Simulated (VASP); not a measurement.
# HgTe (space group P3_121): computed properties

All values below come from PBEsol GGA, VASP's PBE PAW potentials (set 64) (plane waves; VASP).

For HgTe, the space group is P3_121 (152), the cell is a = 4.5080 Å, b = 4.5080 Å, c = 10.2020 Å, α = 90.00°, β = 90.00°, γ = 120.00° and the volume per atom is 29.92 Å^3/atom. The band gap (over mesh and band path) is 0.38 eV and the smallest direct gap (over mesh and band path) is 0.58 eV. The band-edge character is indirect, A to Γ and the density is 9.11 g/cm³. The optical Γ-point spectrum comes out as 22, 31 (×2), 32, 59 (×2), 72, 75 (×2), 95, 113 (×2), 157 (×2), 165 cm⁻¹.

```
CELL_PARAMETERS angstrom
      4.50798     0.00000     0.00000
     -2.25399     3.90402     0.00000
      0.00000     0.00000    10.20204
ATOMIC_POSITIONS crystal
  Hg 0.35126 0.35126 0.00000
  Hg 0.64874 0.00000 0.33333
  Hg 0.00000 0.64874 0.66667
  Te 0.45727 0.45727 0.50000
  Te 0.54273 0.00000 0.83333
  Te 0.00000 0.54273 0.16667
```

Unless said otherwise, spin-orbit coupling is left out, though it shifts the bands of the heavy elements here.

The structure comes from a computed database's HgTe entry (P3_121); how it stands against other phases isn't given here. It was relaxed first, which changed the volume by -8 %. Symmetry was kept, so distortions that lower it aren't found.
